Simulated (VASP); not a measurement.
Runs of VASP 6.6.1 on TeIrSe. The cell holds a slab with vacuum, 3 atoms: a = 3.498 Å, b = 3.498 Å, c = 32.000 Å, α = 90.00°, β = 90.00°, γ = 120.00°. The cell was built by a generator and needn't be a form met in nature.

| spin | cell | k mesh | further INCAR settings | gap on the mesh (eV) | largest force (eV/Å) | work function (eV) |
| --- | --- | --- | --- | --- | --- | --- |
| collinear, typed start | P3m1, 113.01 Å³/atom | 6 × 6 × 1 | ALGO = Fast; EDIFF = 1e-06; NBANDS = 22 | none | 0.79 | - |
| off | P3m1, 115.49 Å³/atom | 15 × 15 × 1 | ALGO = Fast; EDIFF = 1e-06; NBANDS = 18 | none | 0.05 | (a) |
| off | strain along x -0.020, atoms relaxed | 15 × 15 × 1 | ALGO = Fast; EDIFF = 1e-06; NBANDS = 18 | none | 0.05 | 4.18 |
| off | P3m1, 116.45 Å³/atom | 15 × 15 × 1 | ALGO = Fast; EDIFF = 1e-07; NBANDS = 18 | none | 0.12 | - |

Alike in all rows: task single point; level PBE+D3(BJ); potentials or basis VASP PAW PBE potentials, release 64 (Ir, Se, Te); cutoff (eV) 520; smearing gaussian 0.1 eV.

Q: Estimate the missing entries.

A: (a) 4.26.

A k mesh can miss the band edges, and the runs leave out spin-orbit coupling on Ir, Se, Te.

A gap of «none» marks a metal or a gap under the smearing width.

Time and hardware: 4 timed runs behind this (PBE+D3(BJ) single point; inputs of 3 atoms) needed 3.5 to 7.3 min of wall time each, on one MPI rank of Intel Xeon 6975P-C (Granite Rapids). Launch command: `mpirun -np 1 vasp_std > vasp.out`. The hosts were shared, so the times are rough.
